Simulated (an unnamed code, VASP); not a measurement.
**BN (hBN, 1 layer): VASP beside the unnamed code**

One calculation is typed for both programs; each brings its own data sets and cutoff. How far apart do they land? The structure shown is the end of the unnamed-code relaxation below.

Main program and level: unnamed code; plane waves, with VASP 6.6.1 beside it; single point at PBE.

## (1) Set-up

The cell holds 2 atoms: 1 N and 1 B. Cell: a = 2.512 Å, b = 2.512 Å, c = 17.000 Å, α = 90.0°, β = 90.0°, γ = 120.0°. Vacuum lies along c.

## (2) the unnamed code: relaxation, PBE

The unnamed code runs on its default PAW (the set named soft_2) files.

This run makes the geometry at which the two programs are then compared.

input.yaml

```yaml
crystal:
  lattice:
    - [2.512, 0.0, 0.0]
    - [-1.256, 2.1754558143, 0.0]
    - [0.0, 0.0, 17.0]
  atoms:
    - { symbol: "N", position: [0.6666666667, 0.3333333333, 0.5] }
    - { symbol: B, position: [0.3333333333, 0.6666666667, 0.5] }
kpoints:
  mp_grid: { grid: [12, 12, 1] }
hamiltonian:
  xc: pbe
scf:
  occupations: { method: fermi_dirac, width: 0.05 }
  convergence: { dr2_threshold: 1.0e-08 }
efield:
  axis: 3
  dipole_correction: true
  ramp_position: 0.97
  ramp_width: 0.04
relax:
  f_tol: 0.01
  cell: { fix: [c, alpha, beta] }
output:
  write_potential: true
  write_density: true
  volumetric_format: npy
```

The run is started by

```console
dft run input.yaml --threads 2 --pin off --max-ram 4096MiB --backend cpu --events-out ev --progress --plain --runs-dir out
```

Numbers of over 12 decimals in the logs are rounded to 6 here.

Log:

```text
Warning: relax.cell: scf.convergence.dr2_threshold = 1e-8 eV is looser than the 2e-10 eV advised for a relaxation that steers and ends on the stress (1e-10 eV for each atom of the cell: 2). What an SCF threshold leaves in a stress goes as its square root, and in the free energy as the threshold itself, and one threshold admits the most on a small cell: [figures from the program's tests cut] Set scf.convergence.dr2_threshold to 2e-10 eV or tighter. The threshold is an SCF's pass mark: one that does not reach it within its budget of iterations ends unconverged, or closes short of it on a stop that the run arms, and scf.convergence.dr2_threshold's page says what that costs each kind of run
Engine: dft, aarch64-unknown-linux-gnu
Pseudopotentials: kind: paw
Pseudopotential: N, paw, valence charge 5, recommended cutoff 420 eV (normal), N.paw
Pseudopotential: B, paw, valence charge 3, recommended cutoff 420 eV (normal), B.paw
Functional definition: PBE
  parameter kappa = 0.804
  parameter beta = 0.066725
  exchange = pbe_x(kappa = kappa, mu = beta*pi^2/3)
  correlation = pbe_c(beta = beta)
Crystal: 2 atoms, lattice volume = 92.901 Å³
Basis set: ecut = 420 eV, 1815 PW (Γ), exchange–correlation on 36×36×240 points (8 copies of the dense FFT grid, shifted against one another)
Bands: 8, of which v1, the nominal top of the filled ones, is band 4 counted from 1 (3 counted from 0)
Symmetry: 6 space group operations
k-points: 19 of 144 (time reversal used)
Non-local potential: N, projectors of the file, l = 0: 2, l = 1: 2, l = 2: 1
Non-local potential: B, projectors of the file, l = 0: 2, l = 1: 2, l = 2: 1
PAW form: soft (Blöchl's): semilocal exchange-correlation on the pseudo side does not see the compensation charge
PAW one-centre angular grid: N, 110 points (default); XC on 64 Gauss nodes
PAW one-centre angular grid: B, 110 points (default); XC on 64 Gauss nodes
Initial density: superposition of atomic densities (neutral atoms: chi_scale 0, normalization atom), corrected by the library's trained network
Initial wavefunctions: pseudopotential atomic-orbital guess
Functional: x = pbe(κ = 0.804, μ = 0.219515), c = pbe(β = 0.066725)
SCF iter   1: F=—  HF=-542.425960 eV  |F-HF|=—  |Δ(HF+E_count)|=         —  Δρ=1.97e-3  dr2=1.57e-3  ethr=1.77e-3  p=-0.000 e·Å  D=-4.34e-4 V/Å  ΔV_dip=0.01 eV  dr2_dipole=7.63e-8  V_vac-E_F(+/−)=3.30/3.30 eV  ⟨swp⟩=5.8  Hψ=1203  notcnv=0
efield: sawtooth ramp at fractional position 0.9700 (set: `efield.ramp_position`, or a place that a band, a saddle search or an elastic batch's reference lends), width 0.0400; the density the first Hamiltonian is built on has a dipole p = -0.000 e·Å; the dipole correction subtracts the counter field D = -4.34e-4 V/Å, which shifts the + side's vacuum level by +0.01 eV against the − side's; the planar-averaged density in the ramp window peaks in size at 5.8e-5 e/Å³
preconditioner: auto → none  [insulator: Δε(μ)=4.566 eV  Ē_g=15.839 eV  σ=0.050 eV  W_gap=1.00  n_scr=8 (ndim 8)  ℏωp=10.9 eV  f_vac=0.759  D(μ)=0.00/eV (n_scr^D=0)  ε∞_Penn≈1.5]
SCF iter   2: F=—  HF=-542.427126 eV  |F-HF|=—  |Δ(HF+E_count)|=   1.17e-3  Δρ=9.02e-4  dr2=3.40e-4  ethr=1.96e-5  p=-0.000 e·Å  D=-1.62e-4 V/Å  ΔV_dip=0.00 eV  dr2_dipole=4.11e-9  V_vac-E_F(+/−)=3.41/3.41 eV  ⟨swp⟩=2.4  Hψ=432  notcnv=0
SCF iter   3: F=—  HF=-542.427348 eV  |F-HF|=—  |Δ(HF+E_count)|=   2.22e-4  Δρ=3.94e-4  dr2=7.39e-5  ethr=4.25e-6  p=-0.000 e·Å  D=-8.40e-5 V/Å  ΔV_dip=0.00 eV  dr2_dipole=4.36e-9  V_vac-E_F(+/−)=3.46/3.46 eV  ⟨swp⟩=2.1  Hψ=269  notcnv=0
SCF iter   4: F=—  HF=-542.427399 eV  |F-HF|=—  |Δ(HF+E_count)|=   5.04e-5  Δρ=3.34e-5  dr2=8.24e-7  ethr=9.24e-7  p=0.000 e·Å  D=6.77e-6 V/Å  ΔV_dip=-0.00 eV  dr2_dipole=9.74e-11  V_vac-E_F(+/−)=3.50/3.50 eV  ⟨swp⟩=2.5  Hψ=285  notcnv=0
SCF iter   5: F=—  HF=-542.427396 eV  |F-HF|=—  |Δ(HF+E_count)|=   3.13e-6  Δρ=1.18e-5  dr2=9.17e-8  ethr=1.03e-8  p=-0.000 e·Å  D=-1.68e-5 V/Å  ΔV_dip=0.00 eV  dr2_dipole=6.15e-10  V_vac-E_F(+/−)=3.50/3.50 eV  ⟨swp⟩=2.1  Hψ=228  notcnv=0
SCF iter   6: F=-542.427396 eV  HF=-542.427396 eV  |F-HF|=6.01e-8  |Δ(HF+E_count)|=   2.25e-7  Δρ=2.74e-6  dr2=5.41e-9  ethr=1.25e-10  p=0.000 e·Å  D=1.09e-5 V/Å  ΔV_dip=-0.00 eV  dr2_dipole=2.80e-10  V_vac-E_F(+/−)=3.50/3.50 eV  ⟨swp⟩=6.9  Hψ=866  notcnv=0
SCF 1 converged in 6 iterations: F = -542.427396 eV  dr2 = 5.41e-9
  greatest PAW one-centre occupation: 0.796 electrons in one spin orbital (limit 2), on the N atom at site 0 (counted from 0), in its partial waves of l = 0
relax step   1: F+E_penalty+E_count = -542.42739592 eV  Δ(F+E_penalty+E_count) = +0.000e0 eV  max|allowed force component| = 5.268e-5 eV/Å  Δτ_max = 0.0000 Å  P = +0.003 GPa  Ω = 92.901 Å³  fix = [c, alpha, beta]  reactions: c +0.001 GPa  (6 SCF iters, accepted)
Initial density: handed on by an earlier stage of this run
Initial wavefunctions: pseudopotential atomic-orbital guess (no wavefunctions were taken with the density)
iter 1 solved again at ethr=9.77e-8 eV; its pass at ethr=3.10e-3 eV (dr2=7.82e-6 eV) is discarded
SCF iter   1: F=—  HF=-542.427387 eV  |F-HF|=—  |Δ(HF+E_count)|=         —  Δρ=2.85e-6  dr2=5.40e-9  ethr=9.77e-8  p=0.000 e·Å  D=1.09e-5 V/Å  ΔV_dip=-0.00 eV  dr2_dipole=2.81e-10  V_vac-E_F(+/−)=3.50/3.50 eV  ⟨swp⟩=3.2  Hψ=1705  notcnv=0
efield: sawtooth ramp at fractional position 0.9700 (set: `efield.ramp_position`, or a place that a band, a saddle search or an elastic batch's reference lends), width 0.0400; the density the first Hamiltonian is built on has a dipole p = 0.000 e·Å; the dipole correction subtracts the counter field D = 1.09e-5 V/Å, which shifts the + side's vacuum level by -0.00 eV against the − side's; the planar-averaged density in the ramp window peaks in size at 5.1e-7 e/Å³
preconditioner: auto → none  [insulator: Δε(μ)=4.665 eV  Ē_g=15.941 eV  σ=0.050 eV  W_gap=1.00  n_scr=8 (ndim 8)  ℏωp=10.9 eV  f_vac=0.762  D(μ)=0.00/eV (n_scr^D=0)  ε∞_Penn≈1.5]
iter 2 met the thresholds in force, and the SCF goes on: an eigenvalue changes by 22.38 meV, over its tolerance of 3.16 meV (output.eigenvalues, Limitations)
SCF iter   2: F=-542.427396 eV  HF=-542.427396 eV  |F-HF|=2.01e-8  |Δ(HF+E_count)|=   8.44e-6  Δρ=1.32e-6  dr2=1.13e-9  ethr=6.74e-11  p=-0.000 e·Å  D=-5.59e-6 V/Å  ΔV_dip=0.00 eV  dr2_dipole=8.03e-11  V_vac-E_F(+/−)=3.50/3.50 eV  ⟨swp⟩=12.7  Hψ=1214  notcnv=0
iter 3 met the thresholds in force, and the SCF goes on: an eigenvalue changes by 8.15 meV, over its tolerance of 3.16 meV (output.eigenvalues, Limitations)
SCF iter   3: F=-542.427396 eV  HF=-542.427396 eV  |F-HF|=3.72e-9  |Δ(HF+E_count)|=   1.68e-8  Δρ=6.25e-7  dr2=2.20e-10  ethr=1.41e-11  p=0.000 e·Å  D=2.59e-6 V/Å  ΔV_dip=-0.00 eV  dr2_dipole=1.32e-11  V_vac-E_F(+/−)=3.50/3.50 eV  ⟨swp⟩=7.8  Hψ=1055  notcnv=0
Mixer restart at iter 3: flushing history
SCF iter   4: F=-542.427396 eV  HF=-542.427396 eV  |F-HF|=3.81e-10  |Δ(HF+E_count)|=   3.93e-9  Δρ=2.92e-7  dr2=3.69e-10  ethr=2.75e-12  p=-0.000 e·Å  D=-4.58e-6 V/Å  ΔV_dip=0.00 eV  dr2_dipole=5.62e-11  V_vac-E_F(+/−)=3.50/3.50 eV  ⟨swp⟩=6.6  Hψ=997  notcnv=0
SCF 2 converged in 4 iterations: F = -542.427396 eV  dr2 = 3.69e-10
relax step   2: F+E_penalty+E_count = -542.42739592 eV  Δ(F+E_penalty+E_count) = -1.873e-9 eV  max|allowed force component| = 2.302e-5 eV/Å  Δτ_max = 0.0000 Å  P = +0.003 GPa  Ω = 92.901 Å³  fix = [c, alpha, beta]  reactions: c +0.001 GPa  stress off target by 3.91e-3 GPa on what of the cell is left free  SCF on the basis re-selected at this cell (its energy is not comparable with the rows above)  (4 SCF iters)
basis re-selected at this cell: Δ(F+E_penalty+E_count) = -1.873e-9 eV, ΔP = +0.000 GPa vs the last step (what re-selecting the basis moved, of the pressure what is left beyond the Pulay correction that the steps carried, after the strain that the cell walked since its last selection, with what the two solves' SCF thresholds leave and, on support functions, any second-order correction that the steps lacked; it is no m [...]
SCF converged after 4 iterations
an eigenvalue changed by more than its tolerance at an iteration that met the thresholds in force, so the SCF went on 2 times, its first undamped step at iteration 3: the last check found none over its tolerance
Free energy (F): -542.427396 eV
Harris-Foulkes:  -542.427396 eV  (|F-HF|=3.81e-10)
Internal energy: -542.427396 eV  (E = F + TS)
E sigma→0 (E₀):  -542.427396 eV
Fermi energy:    -1.442660 eV
Dipole field:    D = 0.000010 V/Å  (p = 0.000005 e·Å, saw-weighted, corrected)
Work function:   Φ+ = 3.4999 eV   Φ− = 3.5001 eV
Levels:          The Fermi level and band energies are counted from a zero that moves with the ramp; work functions are not
--- Per-component energies (eV) ---
  E_band       = -87.009125
  E_kinetic    = 182.759076
  E_local      = -2693.469862  (includes V_loc(G=0)·N_el)
  E_nonlocal   = 57.706570
  E_hartree    = 1251.435209
  E_xc         = -91.995406
  E_vxc        = -114.101331  (∫ρ·V_xc dr)
  E_paw        = -206.757054  (= ΣΔE_a)
  E_vpaw       = -22.774238  (= ΣTr[D̂ρ^β])
  E_aug_tail   = 0.000100  (compensation charges beyond the density's cutoff)
  E_efield     = 0.000000  (sawtooth field / dipole correction)
  E_vefield    = -0.000014  (∫n·V_field dr)
  E_ewald      = 957.893972
  E_smearing   = -0.000000  (= −TS)
  E_closure    = 0.000000  (closes the sum)
  Σ components = -542.427396   (vs F -542.427396, Δ=0.00e0)
--- Forces (eV/Å), atoms counted from 1 ---
  atom   1  N      0.00000000     0.00000000    -0.00004346
  atom   2  B     -0.00000000    -0.00000000     0.00000258
  max |Σ_I F_I| component: 4.09e-5 eV/Å
--- Stress (GPa, compression-positive) ---
        0.003905      -0.000000      -0.000000
        0.000000       0.003905      -0.000000
       -0.000000       0.000000       0.001372
  P = ⅓ Tr σ = 0.0031 GPa (0.031 kbar)
--- Band table (eV; the first three rows and the last of 19) ---
  k-point 0: bands = ["-21.3752", "-8.9634", "-5.1141", "-5.1141", "0.9259", "1.8719", "2.3029", "3.6547"]
  k-point 1: bands = ["-21.2426", "-8.7852", "-5.6715", "-5.3698", "1.1549", "2.0815", "2.5250", "3.8586"]
  k-point 2: bands = ["-20.8523", "-8.2587", "-7.0759", "-5.9934", "1.8149", "2.6983", "3.1860", "4.4435"]
  k-point 18: bands = ["-17.7473", "-11.6226", "-10.9177", "-3.7630", "0.9024", "8.5887", "9.5165", "10.8113"]
--- Relaxed structure (1 steps of the walk, 1 accepted, 1 SCFs on fresh bases) ---
  F+E_penalty+E_count = -542.42739592 eV   max|allowed force component| = 2.302e-5 eV/Å   (the final SCF, on the basis selected at the relaxed cell)
  cell:  # Å, volume = 92.9007 Å³
    - [2.512000, 0.0, 0.0]
    - [-1.256000, 2.175456, 0.0]
    - [0.0, 0.0, 17.0]
  atoms:
    - { symbol: N, position: [0.666667, 0.333333, 0.5] }
    - { symbol: B, position: [0.333333, 0.666667, 0.5] }
```

The job ended after 1.9 s (2 threads of Arm Neoverse V2, shared host; peak memory 0.32 GiB).

## (3) VASP: single point, PBE

The same cell, functional, mesh and smearing now go to VASP, with its own data sets and cutoff.

Lines of VASP's logs that name or quote its potential files are left out.

INCAR

```
SYSTEM = BN
PREC = Accurate
ENCUT = 600
EDIFF = 1E-06
NELM = 120
ISMEAR = -1
SIGMA = 0.05
LREAL = .FALSE.
ALGO = Normal
GGA = PE
NBANDS = 10
LORBIT = 11
LWAVE = .FALSE.
LCHARG = .FALSE.
ISIF = 2
LDIPOL = .TRUE.
IDIPOL = 3
DIPOL = 0.5 0.5 0.5
LVHAR = .TRUE.
LASPH = .TRUE.
GGA_COMPAT = .FALSE.
EFERMI = MIDGAP
NELMDL = -8
```

POSCAR

```
BN
1.0
    2.5120000000      0.0000000000      0.0000000000
   -1.2560000000      2.1754558143      0.0000000000
    0.0000000000      0.0000000000     17.0000000000
N B
1 1
Direct
    0.6666666667      0.3333333333      0.5000000000
    0.3333333333      0.6666666667      0.5000000000
```

KPOINTS

```
Automatic mesh
0
Gamma
12 12 1
0 0 0
```

PAW data sets: N and B (PBE family, release 64).

The run is started by

```console
mpirun -np 1 vasp_std
```

Log:

```text
[banner, memory and clock lines left out]
running    1 mpi-ranks, on    1 nodes
 distrk:  each k-point on    1 cores,    1 groups
 distr:  one band on    1 cores,    1 groups

 POSCAR found type information on POSCAR N B
 POSCAR found :  2 types and       2 ions
 LDA part: xc-table for (Slater+PW92), standard interpolation
 POSCAR, INCAR and KPOINTS ok, starting setup
 FFT: planning ... GRIDC
 FFT: planning ... GRID_SOFT
 FFT: planning ... GRID
 WAVECAR not read
 entering main loop
       N       E                     dE             d eps       ncg     rms          rms(c)
DAV:   1     0.602102171771E+02    0.60210E+02   -0.35056E+03   380   0.653E+02
DAV:   2    -0.139724204430E+02   -0.74183E+02   -0.63450E+02   532   0.138E+02
DAV:   3    -0.194403935063E+02   -0.54680E+01   -0.54586E+01   506   0.521E+01
DAV:   4    -0.195112693950E+02   -0.70876E-01   -0.70868E-01   602   0.604E+00
DAV:   5    -0.195113309997E+02   -0.61605E-04   -0.61602E-04   516   0.198E-01
DAV:   6    -0.195113314231E+02   -0.42338E-06   -0.42345E-06   618   0.140E-02
DAV:   7    -0.195113314234E+02   -0.29468E-09   -0.25509E-09   570   0.338E-04
DAV:   8    -0.195113314234E+02    0.13642E-11   -0.18522E-11   554   0.243E-05    0.795E+00
DAV:   9    -0.178849990332E+02    0.16263E+01   -0.60518E+00   568   0.148E+01    0.362E+00
DAV:  10    -0.176992498722E+02    0.18575E+00   -0.26248E-01   574   0.337E+00    0.223E+00
DAV:  11    -0.176094219839E+02    0.89828E-01   -0.21476E-01   584   0.276E+00    0.323E-01
DAV:  12    -0.176070785350E+02    0.23434E-02   -0.74419E-03   530   0.535E-01    0.171E-01
DAV:  13    -0.176030686219E+02    0.40099E-02   -0.19615E-03   562   0.296E-01    0.606E-02
DAV:  14    -0.176025022521E+02    0.56637E-03   -0.28389E-03   512   0.268E-01    0.588E-02
DAV:  15    -0.176022544629E+02    0.24779E-03   -0.41845E-04   468   0.112E-01    0.227E-02
DAV:  16    -0.176032865199E+02   -0.10321E-02   -0.14348E-04   418   0.560E-02    0.846E-03
DAV:  17    -0.176037199474E+02   -0.43343E-03   -0.11592E-04   474   0.424E-02    0.703E-03
DAV:  18    -0.176038007887E+02   -0.80841E-04   -0.19965E-05   474   0.197E-02    0.325E-03
DAV:  19    -0.176038576135E+02   -0.56825E-04   -0.42719E-06   464   0.108E-02    0.301E-03
DAV:  20    -0.176038699381E+02   -0.12325E-04   -0.12460E-06   476   0.635E-03    0.127E-03
DAV:  21    -0.176038782838E+02   -0.83457E-05   -0.27632E-07   426   0.252E-03    0.530E-04
DAV:  22    -0.176038786782E+02   -0.39440E-06   -0.80936E-09   538   0.538E-04
   1 F= -.17603879E+02 E0= -.17603879E+02  d E =-.579518E-21
```

Parts of OUTCAR (step 3):

```text
ion  position               nearest neighbor table
   1  0.667  0.333  0.500-   2 1.45   2 1.45   2 1.45
   2  0.333  0.667  0.500-   1 1.45   1 1.45   1 1.45

  LATTYP: Found a hexagonal cell.
 ALAT       =     2.5120000000
 C/A-ratio  =     6.7675159236

 Subroutine GETGRP returns: Found 12 space group operations
 (whereof 12 operations were pure point group operations)

The static configuration has the point symmetry D_3h.

 Found     19 irreducible k-points:

   k-points           NKPTS =     19   k-points in BZ     NKDIM =     19   number of bands    NBANDS=     10

   dimension x,y,z NGX =    20 NGY =   20 NGZ =  140
   dimension x,y,z NGXF=    40 NGYF=   40 NGZF=  280

   ENCUT  =  600.0 eV  44.10 Ry    6.64 a.u.   5.02  5.02 33.95*2*pi/ulx,y,z

   NELECT =       8.0000    total number of electrons

 k-points in reciprocal lattice and weights: Automatic mesh
   0.00000000  0.00000000  0.00000000       0.007
   0.08333333  0.00000000  0.00000000       0.042
   0.16666667  0.00000000  0.00000000       0.042
   0.25000000 -0.00000000  0.00000000       0.042
   0.33333333  0.00000000  0.00000000       0.042
   0.41666667 -0.00000000  0.00000000       0.042
   0.50000000 -0.00000000  0.00000000       0.021
   0.08333333  0.08333333  0.00000000       0.042
   0.16666667  0.08333333  0.00000000       0.083
[...]
0.33333333  0.25000000  0.00000000       0.083
   0.33333333  0.33333333  0.00000000       0.014

 dipolmoment           0.000000      0.000000      0.000000 electrons x Angstroem

 average (electrostatic) potential at core
       1 -71.4542       2 -35.5466

 E-fermi :  -1.9095

 k-point     1 :       0.0000    0.0000    0.0000
  band No.  band energies     occupation
      1     -21.8560      2.00000
      2      -9.4416      2.00000
      3      -5.5929      2.00000
      4      -5.5929      2.00000
      5       0.4466      0.00000
      6       1.3979      0.00000
      7       1.8142      0.00000
      8       3.2072      0.00000
      9       3.6692      0.00000
    ...

 k-point     2 :       0.0833    0.0000    0.0000
  band No.  band energies     occupation
      1     -21.7233      2.00000
      2      -9.2635      2.00000
      3      -6.1504      2.00000
      4      -5.8489      2.00000
      5       0.6756      0.00000
      6       1.6073      0.00000
      7       2.0362      0.00000
      8       3.4110      0.00000
      9       3.8950      0.00000
    ...

 k-point     3 :       0.1667    0.0000    0.0000
  band No.  band energies     occupation
      1     -21.3327      2.00000
      2      -8.7373      2.00000
      3      -7.5545      2.00000
      4      -6.4721      2.00000
      5       1.3354      0.00000
      6       2.2236      0.00000
      7       2.6973      0.00000
      8       3.9950      0.00000
      9       4.5431      0.00000
    ...

  Total       -0.0010246     -0.0010246     -0.0311458      0.0000000      0.0000000      0.0000000
  in kB       -0.0176706     -0.0176706     -0.5371447      0.0000000      0.0000000      0.0000000
  external PRESSURE =      -0.1908286 kB  Pullay stress =       0.0000000 kB

  energy-cutoff  :      600.00
  volume of cell :       92.90
      direct lattice vectors                 reciprocal lattice vectors
     2.512000000  0.000000000  0.000000000     0.398089172  0.229836891  0.000000000
    -1.256000000  2.175455814  0.000000000     0.000000000  0.459673781  0.000000000
     0.000000000  0.000000000 17.000000000     0.000000000  0.000000000  0.058823529

 POSITION                                       TOTAL-FORCE (eV/Angst)
 -----------------------------------------------------------------------------------
      1.25600      0.72515      8.50000         0.000000      0.000000      0.000000
     -0.00000      1.45030      8.50000         0.000000      0.000000      0.000000
 -----------------------------------------------------------------------------------
    total drift:                               -0.000000      0.000000      0.000000

  FREE ENERGIE OF THE ION-ELECTRON SYSTEM (eV)
  ---------------------------------------------------
  free  energy   TOTEN  =       -17.6038786782 eV

  energy  without entropy=      -17.6038786782  energy(sigma->0) =      -17.60387868

 vacuum level on the upper side and lower side of the slab         1.577         1.577

 total charge
# of ion       s       p       d       tot
------------------------------------------
    1        1.221   2.778   0.000   3.999
    2        0.740   1.415   0.000   2.155
--------------------------------------------------
tot          1.961   4.193   0.000   6.154

[... 3 further parts left out ...]
```

The gap is read on the k-mesh alone, so it is an upper bound where the band edges lie off the mesh.

## (4) Differences

Known differences besides the PAW data sets themselves: the cutoff is 420 eV in the unnamed code and 600 eV in VASP; the unnamed code's pressure holds a Pulay correction, VASP's none. Total energies have different zeros and are not compared.

Compared:

```csv
quantity,unnamed code,VASP,difference
pressure (GPa),0.00,-0.02,+0.02
gap on the k mesh (eV),4.665,4.663,+0.003
```

## (5) Summary of results

| Item | Value |
| --- | --- |
| difference in gap on the k mesh (single point, PBE) | 0.0027 eV |

In words: The difference in gap on the k mesh is 0.0027 eV (single point, PBE), within the 0.08 eV picked in this series as the mark of a large difference. Differences of this kind measure data sets and numerical settings, not the functional's error against experiment.

[Lines on the potential files, build, host, timing and source positions are cut from VASP's logs without a mark.]

[Logs are printed without paths, hosts, clocks, repeated set-up lines and the standing remarks that a program may print on its own settings, such as how far it seeks lower states.]

[Hosts, paths, dates, database ids (printed as entryN), source tags and the programs' standing remarks are cut or masked in the printed files.]
